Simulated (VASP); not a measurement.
All values below come from PBE GGA, VASP's PBE PAW potentials (set 64) (plane waves; VASP).

VASP ran on this input.

INCAR:
```
! general
SYSTEM  = LaTe2
PREC    = Accurate
ENCUT   = 400
LREAL   = F
LASPH   = T
ICHARG  = 11

! electronic loop
EDIFF   = 1E-6
NELM    = 100
ALGO    = Normal
LMAXMIX = 6

! smearing
ISMEAR  = 0
SIGMA   = 0.05

! functional
GGA     = PE

! output
LWAVE   = F
LCHARG  = F
```

POSCAR:
```
LaTe2
1
    4.5741878554     0.0000000000     0.0000000000
    0.0000000000     4.5741878554     0.0000000000
    0.0000000000     0.0000000000     9.2459558355
Te La
4 2
Direct
  1.0000000000   0.0000000000   1.0000000000
  0.5000000000   0.5000000000   0.0000000000
  0.5000000000   0.0000000000   0.6338694073
  1.0000000000   0.5000000000   0.3661305927
  0.5000000000   0.0000000000   0.2736347615
  1.0000000000   0.5000000000   0.7263652385
```

KPOINTS:
```
k-points along high-symmetry lines
10
Line-mode
Reciprocal
  0.000000   0.000000   0.000000 ! GAMMA
  0.000000   0.500000   0.000000 ! X

  0.000000   0.500000   0.000000 ! X
  0.500000   0.500000   0.000000 ! M

  0.500000   0.500000   0.000000 ! M
  0.000000   0.000000   0.000000 ! GAMMA

  0.000000   0.000000   0.000000 ! GAMMA
  0.000000   0.000000   0.500000 ! Z

  0.000000   0.000000   0.500000 ! Z
  0.000000   0.500000   0.500000 ! R

  0.000000   0.500000   0.500000 ! R
  0.500000   0.500000   0.500000 ! A

  0.500000   0.500000   0.500000 ! A
  0.000000   0.000000   0.500000 ! Z

  0.000000   0.500000   0.000000 ! X
  0.000000   0.500000   0.500000 ! R

  0.500000   0.500000   0.000000 ! M
  0.500000   0.500000   0.500000 ! A
```

POTCAR, in this order: Te La (PBE.64 set). Program: vasp_std. Read from the step before: CHGCAR.

What will the output report for the number of irreducible k-points (NKPTS), largest plane-wave count, number of space-group operations, FFT grid (NGX, NGY, NGZ)?

| Quantity | Value |
|---|---|
| number of irreducible k-points (NKPTS) | 90 |
| largest plane-wave count | 3558 |
| number of space-group operations | 16 |
| FFT grid (NGX, NGY, NGZ) | 30 × 30 × 60 |

The structure comes from a measured LaTe2 entry (P4/nmm) of the Crystallography Open Database, whose conditions weren't checked. It was relaxed first.
